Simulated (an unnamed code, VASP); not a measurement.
# Cross-check of Hf2BAsCO2 (honeycomb BAs under Hf2CO2 MXene, AB) between VASP and the unnamed code, part 2 of 2

Wanted: the spread between two codes on one cell, functional and k mesh. The cell is taken from a series of runs on this material, whose earlier steps may have relaxed, scaled, displaced or heated it; both programs get it as it stands.

VASP 6.6.1 and the unnamed code.

So far: The structure; VASP: single point, PBE with D3(BJ).

**3. The unnamed code: single point, PBE with D3(BJ)**

Level of this step: the unnamed code beside VASP: Kohn-Sham DFT, plane waves, PBE with D3(BJ) (unnamed code).

The unnamed code runs on its default PAW (the set named soft_2) files.

The same cell, functional, mesh and smearing now go to the unnamed code, which takes its cutoff from its data sets.

File input.yaml:

```yaml
crystal:
  lattice:
    - [3.2974642464, 0.0, 0.0]
    - [-1.6487321232, 2.8556878055, 0.0]
    - [0.0, 0.0, 25.9746122993]
  atoms:
    - { symbol: As, position: [0.6666666667, 0.3333333333, 0.3464921785] }
    - { symbol: B, position: [0.3333333333, 0.6666666667, 0.3467034646] }
    - { symbol: O, position: [0.6666666667, 0.3333333333, 0.4772535729] }
    - { symbol: Hf, position: [0.0, 0.0, 0.5125648745] }
    - { symbol: C, position: [0.3333333333, 0.6666666667, 0.5653002144] }
    - { symbol: Hf, position: [0.6666666667, 0.3333333333, 0.6180733195] }
    - { symbol: O, position: [0.0, 0.0, 0.6535078215] }
kpoints:
  mp_grid: { grid: [18, 18, 1] }
  band_path:
    path: [[0, 0, 0], [0.5, 0, 0], [0.33333333, 0.33333333, 0], [0, 0, 0]]
    npoints: 16
hamiltonian:
  xc: pbe
  dispersion: d3bj
scf:
  occupations: { method: fermi_dirac, width: 0.02585 }
  convergence: { dr2_threshold: 1.0e-10 }
efield:
  axis: 3
  dipole_correction: true
  ramp_position: 0.97
  ramp_width: 0.06
  amplitude: 0
output:
  dos: { projected: true, e_range: [-6, 5] }
  write_potential: true
  write_density: true
  volumetric_format: npy
  elf: true
```

Run with:

```bash
$ dft run input.yaml --threads 2 --pin off --max-ram 4096MiB --backend cpu --events-out ev --progress --plain --runs-dir out
```

Numbers of over 12 decimals in the logs are rounded to 6 here.

The program printed:

```text
Engine: dft, x86_64-unknown-linux-gnu
Pseudopotentials: kind: paw
Pseudopotential: As, paw, valence charge 15, recommended cutoff 420 eV (normal), As.paw
Pseudopotential: B, paw, valence charge 3, recommended cutoff 420 eV (normal), B.paw
Pseudopotential: O, paw, valence charge 6, recommended cutoff 420 eV (normal), O.paw
Pseudopotential: Hf, paw, valence charge 26, recommended cutoff 420 eV (normal), Hf.paw
Pseudopotential: C, paw, valence charge 4, recommended cutoff 420 eV (normal), C.paw
Functional definition: PBE
  parameter kappa = 0.804
  parameter beta = 0.066725
  exchange = pbe_x(kappa = kappa, mu = beta*pi^2/3)
  correlation = pbe_c(beta = beta)
Crystal: 7 atoms, lattice volume = 244.591 Å³
Basis set: ecut = 420 eV, 4875 PW (Γ)
Bands: 52, of which v1, the nominal top of the filled ones, is band 43 counted from 1 (42 counted from 0)
Symmetry: 6 space group operations
Space group: P3m1 (ITA 156), of the structure as read, at distance tolerance 6.3e-5 Å
k-points: 37 of 324 (time reversal used)
Non-local potential: As, projectors of the file, l = 0: 2, l = 1: 2, l = 2: 3, l = 3: 1
Non-local potential: B, projectors of the file, l = 0: 2, l = 1: 2, l = 2: 1
Non-local potential: O, projectors of the file, l = 0: 2, l = 1: 2, l = 2: 1
Non-local potential: Hf, projectors of the file, l = 0: 3, l = 1: 2, l = 2: 2, l = 3: 3
Non-local potential: C, projectors of the file, l = 0: 2, l = 1: 2, l = 2: 1
PAW form: soft (Blöchl's): semilocal exchange-correlation on the pseudo side does not see the compensation charge
PAW one-centre angular grid: As, 590 points (default); XC on 64 Gauss nodes
PAW one-centre angular grid: B, 110 points (default); XC on 64 Gauss nodes
PAW one-centre angular grid: O, 110 points (default); XC on 64 Gauss nodes
PAW one-centre angular grid: Hf, 590 points (default); XC on 64 Gauss nodes
PAW one-centre angular grid: C, 110 points (default); XC on 64 Gauss nodes
Initial density: superposition of atomic densities (neutral atoms: chi_scale 0, normalization atom), corrected by the library's trained network
Initial wavefunctions: pseudopotential atomic-orbital guess
Functional: x = pbe(κ = 0.804, μ = 0.219515), c = pbe(β = 0.066725)
SCF iter   1: F=—  HF=-37847.540990 eV  |F-HF|=—  |Δ(HF+E_count)|=         —  Δρ=3.54e-3  dr2=5.56e-2  ethr=1.77e-3  p=-0.023 e·Å  D=-1.73e-2 V/Å  ΔV_dip=0.45 eV  dr2_dipole=5.69e-3  V_vac-E_F(+/−)=4.95/4.50 eV  ⟨swp⟩=7.9  Hψ=7818  notcnv=0  defer=5
efield: sawtooth ramp at fractional position 0.9700 (set: `efield.ramp_position`, or a place that a band, a saddle search or an elastic batch's reference lends), width 0.0600; the density the first Hamiltonian is built on has a dipole p = -0.023 e·Å; the dipole correction subtracts the counter field D = -1.73e-2 V/Å, which shifts the + side's vacuum level by +0.45 eV against the − side's; the planar-averaged density in the ramp window peaks in size at 2.4e-5 e/Å³
preconditioner: auto → Resta (q_TF=auto, 2.292 Å⁻¹)  ε∞=2.5  [insulator: Δε(μ)=0.561 eV  Ē_g=16.611 eV  σ=0.026 eV  W_gap=1.00  n_scr=48 (ndim 8)  ℏωp=20.1 eV  f_vac=0.590  D(μ)=0.00/eV (n_scr^D=0)  ε∞_Penn≈2.5  vacuum switching on, ρ_ref=2.0e-2 e/Å³]
SCF iter   2: F=—  HF=-37847.540378 eV  |F-HF|=—  |Δ(HF+E_count)|=   6.12e-4  Δρ=2.10e-3  dr2=1.88e-2  ethr=6.47e-5  p=0.004 e·Å  D=2.93e-3 V/Å  ΔV_dip=-0.08 eV  dr2_dipole=9.89e-4  V_vac-E_F(+/−)=4.51/4.59 eV  ⟨swp⟩=3.8  Hψ=3902  notcnv=0  defer=64
SCF iter   3: F=—  HF=-37847.538841 eV  |F-HF|=—  |Δ(HF+E_count)|=   1.54e-3  Δρ=1.03e-3  dr2=5.05e-3  ethr=2.19e-5  p=-0.004 e·Å  D=-2.77e-3 V/Å  ΔV_dip=0.07 eV  dr2_dipole=1.03e-3  V_vac-E_F(+/−)=4.62/4.55 eV  ⟨swp⟩=2.7  Hψ=3178  notcnv=0  defer=64
SCF iter   4: F=—  HF=-37847.538632 eV  |F-HF|=—  |Δ(HF+E_count)|=   2.10e-4  Δρ=5.96e-4  dr2=1.77e-3  ethr=5.87e-6  p=0.004 e·Å  D=3.03e-3 V/Å  ΔV_dip=-0.08 eV  dr2_dipole=4.17e-5  V_vac-E_F(+/−)=4.50/4.58 eV  ⟨swp⟩=2.2  Hψ=2507  notcnv=0  defer=64
SCF iter   5: F=—  HF=-37847.538485 eV  |F-HF|=—  |Δ(HF+E_count)|=   1.47e-4  Δρ=2.24e-4  dr2=1.27e-4  ethr=2.06e-6  p=0.004 e·Å  D=3.26e-3 V/Å  ΔV_dip=-0.08 eV  dr2_dipole=9.20e-7  V_vac-E_F(+/−)=4.48/4.57 eV  ⟨swp⟩=2.0  Hψ=2479  notcnv=0  defer=64
SCF iter   6: F=—  HF=-37847.538495 eV  |F-HF|=—  |Δ(HF+E_count)|=   1.00e-5  Δρ=7.32e-5  dr2=1.26e-5  ethr=1.48e-7  p=0.005 e·Å  D=3.92e-3 V/Å  ΔV_dip=-0.10 eV  dr2_dipole=1.84e-8  V_vac-E_F(+/−)=4.47/4.57 eV  ⟨swp⟩=2.0  Hψ=2970  notcnv=0  defer=64
SCF iter   7: F=—  HF=-37847.538506 eV  |F-HF|=—  |Δ(HF+E_count)|=   1.08e-5  Δρ=3.30e-5  dr2=2.21e-6  ethr=1.47e-8  p=0.005 e·Å  D=4.03e-3 V/Å  ΔV_dip=-0.10 eV  dr2_dipole=1.17e-9  V_vac-E_F(+/−)=4.46/4.57 eV  ⟨swp⟩=2.0  Hψ=3472  notcnv=0  defer=64
SCF iter   8: F=—  HF=-37847.538401 eV  |F-HF|=—  |Δ(HF+E_count)|=   1.05e-4  Δρ=8.74e-6  dr2=1.77e-7  ethr=2.56e-9  p=0.005 e·Å  D=4.05e-3 V/Å  ΔV_dip=-0.11 eV  dr2_dipole=6.26e-10  V_vac-E_F(+/−)=4.46/4.57 eV  ⟨swp⟩=2.1  Hψ=3428  notcnv=0  defer=64
SCF iter   9: F=—  HF=-37847.538401 eV  |F-HF|=—  |Δ(HF+E_count)|=   9.02e-8  Δρ=2.69e-6  dr2=1.19e-8  ethr=2.06e-10  p=0.005 e·Å  D=4.06e-3 V/Å  ΔV_dip=-0.11 eV  dr2_dipole=1.56e-10  V_vac-E_F(+/−)=4.46/4.57 eV  ⟨swp⟩=3.1  Hψ=4264  notcnv=0  defer=64
SCF iter  10: F=—  HF=-37847.538401 eV  |F-HF|=—  |Δ(HF+E_count)|=   1.52e-8  Δρ=1.35e-6  dr2=3.85e-9  ethr=1.38e-11  p=0.005 e·Å  D=4.07e-3 V/Å  ΔV_dip=-0.11 eV  dr2_dipole=4.86e-15  V_vac-E_F(+/−)=4.46/4.57 eV  ⟨swp⟩=2.1  Hψ=3439  notcnv=0  defer=64
SCF iter  11: F=—  HF=-37847.538401 eV  |F-HF|=—  |Δ(HF+E_count)|=   5.92e-9  Δρ=7.72e-7  dr2=1.81e-9  ethr=4.47e-12  p=0.005 e·Å  D=4.07e-3 V/Å  ΔV_dip=-0.11 eV  dr2_dipole=4.55e-11  V_vac-E_F(+/−)=4.46/4.57 eV  ⟨swp⟩=2.2  Hψ=3456  notcnv=0  defer=64
SCF iter  12: F=—  HF=-37847.538401 eV  |F-HF|=—  |Δ(HF+E_count)|=  2.40e-10  Δρ=2.45e-7  dr2=6.42e-10  ethr=2.11e-12  p=0.005 e·Å  D=4.07e-3 V/Å  ΔV_dip=-0.11 eV  dr2_dipole=1.12e-10  V_vac-E_F(+/−)=4.46/4.57 eV  ⟨swp⟩=2.0  Hψ=2990  notcnv=0  defer=64
SCF iter  13: F=—  HF=-37847.538401 eV  |F-HF|=—  |Δ(HF+E_count)|=  2.18e-11  Δρ=1.45e-7  dr2=1.04e-10  ethr=1.00e-12  p=0.005 e·Å  D=4.07e-3 V/Å  ΔV_dip=-0.11 eV  dr2_dipole=1.28e-11  V_vac-E_F(+/−)=4.46/4.57 eV  ⟨swp⟩=2.1  Hψ=2225  notcnv=0  defer=64
SCF iter  14: F=-37847.538401 eV  HF=-37847.538401 eV  |F-HF|=3.64e-11  |Δ(HF+E_count)|=  6.55e-11  Δρ=5.52e-8  dr2=6.68e-12  ethr=1.00e-12  p=0.005 e·Å  D=4.07e-3 V/Å  ΔV_dip=-0.11 eV  dr2_dipole=7.23e-14  V_vac-E_F(+/−)=4.46/4.57 eV  ⟨swp⟩=12.1  Hψ=5522  notcnv=0
SCF 1 converged in 14 iterations: F = -37847.538401 eV  dr2 = 6.68e-12
  greatest PAW one-centre occupation: 0.999 electrons in one spin orbital (limit 2), on the As atom at site 0 (counted from 0), in its partial waves of l = 2
NSCF: frozen V_eff on 49 k-points
efield: sawtooth ramp at fractional position 0.9700 (kept from the solve that this one continues, or follows in the run), width 0.0600; the density the first Hamiltonian is built on has a dipole p = 0.005 e·Å; the dipole correction subtracts the counter field D = 4.07e-3 V/Å, which shifts the + side's vacuum level by -0.11 eV against the − side's; the planar-averaged density in the ramp window peaks in size at 2.5e-6 e/Å³
WARN: The output density's exchange-correlation potential varies sharply where the density is thin. Do not read a vacuum level from v_tot or v_xc, or from such a field of the output density. On a cell that repeats whose density bears no net charge and no dipole along the vacuum's axis use v_es (v_loc + v_h of the components); under efield.dipole_correction with no amplitude use v_es + v_field, which holds any externa [...]
SCF converged after 14 iterations
Free energy (F): -37847.538401 eV
Harris-Foulkes:  -37847.538401 eV  (|F-HF|=3.64e-11)
Internal energy: -37847.538397 eV  (E = F + TS)
E sigma→0 (E₀):  -37847.538399 eV
Entropy (-TS):   -0.000004 eV (-0.001 meV/atom)
Fermi energy:    2.873982 eV
Dipole field:    D = 0.004067 V/Å  (p = 0.005498 e·Å, saw-weighted, corrected)
Work function:   Φ+ = 4.4615 eV   Φ− = 4.5671 eV
Levels:          The Fermi level and band energies are counted from a zero that moves with the ramp; work functions are not
--- Per-component energies (eV) ---
  E_band       = -1318.238799
  E_kinetic    = 1432.183164
  E_local      = -143540.678508  (includes V_loc(G=0)·N_el)
  E_nonlocal   = -3021.887858
  E_hartree    = 70855.310649
  E_xc         = -906.343868
  E_vxc        = -896.725515  (∫ρ·V_xc dr)
  E_paw        = -16184.399433  (= ΣΔE_a)
  E_vpaw       = 2998.421378  (= ΣTr[D̂ρ^β])
  E_aug_tail   = 0.004881  (compensation charges beyond the density's cutoff)
  E_efield     = 0.000011  (sawtooth field / dipole correction)
  E_vefield    = -0.177445  (∫n·V_field dr)
  E_ewald      = 53519.672911
  E_disp       = -1.400344  (pairwise vdW)
  E_smearing   = -0.000004  (= −TS)
  E_closure    = -0.000000  (closes the sum)
  Σ components = -37847.538401   (vs F -37847.538401, Δ=0.00e0)
--- Band table (eV; the first three rows and the last of 37) ---
  k-point 0: bands = [... 39 lower, 1.1686, 1.1686, 2.0176, 2.0176, 4.2274, 4.2274, 4.6296, 5.9329, ... 5 higher]
  k-point 1: bands = [... 39 lower, 0.8706, 1.0615, 1.7310, 1.8932, 4.2526, 4.3823, 4.6594, 5.9330, ... 5 higher]
  k-point 2: bands = [... 39 lower, 0.7800, 0.9297, 1.1284, 1.6128, 4.0867, 4.7399, 4.8851, 5.9624, ... 5 higher]
  k-point 36: bands = [... 39 lower, -0.3679, -0.3409, -0.3111, 2.6876, 3.3128, 4.5783, 5.4432, 5.5116, ... 5 higher]
```

Run time: 92 s. Hardware: 2 threads of Intel Xeon at 2.50GHz (Skylake/Cascade Lake), shared host; peak memory 0.86 GiB.

Reading the cycles: dr2 is the Hartree energy of the density residual (eV), the measure of convergence; HF is the Harris–Foulkes estimate of the energy, which meets the free energy F at convergence.

**4. Differences**

Known differences besides the potentials themselves: the data sets hold 86 valence electrons in the unnamed code (on its default PAW (the set named soft_2) files) and 44 in VASP; the cutoff is 420 eV in the unnamed code and 520 eV in VASP. Total energies have different zeros and are not compared.

The two programs side by side:

| quantity | unnamed code | VASP | difference |
| --- | --- | --- | --- |
| gap on the k mesh (eV) | 0.399 | 0.355 | +0.044 |

A gap on the mesh is an upper bound, since the band edges may lie between its points; neither run holds spin-orbit coupling, which can move the band edges of a compound of Hf. Where the cell holds vacuum, a pressure given here is an average over it and none of the material.

**5. Summary of results**

| Property | Result |
| --- | --- |
| difference in gap on the k mesh (single point, PBE with D3(BJ)) | 0.044 eV |

What this shows: The difference in gap on the k mesh is 0.044 eV (single point, PBE with D3(BJ)), within the 0.08 eV picked in this series as the mark of a large difference. The data sets hold unlike numbers of valence electrons (86 in the unnamed code and 44 in VASP), so part of the differences may come from the potentials. How closely two codes agree says nothing of how well the functional describes the real material.

[Lines on the potential files, build, host, timing and source positions are cut from VASP's logs without a mark.]

[Logs are printed without paths, hosts, clocks, repeated set-up lines and the standing remarks that a program may print on its own settings, such as how far it seeks lower states.]

[Hosts, paths, dates, database ids (printed as entryN), source tags and the programs' standing remarks are cut or masked in the printed files.]

[VASP runs that did not converge can be left out without a line of their own.]
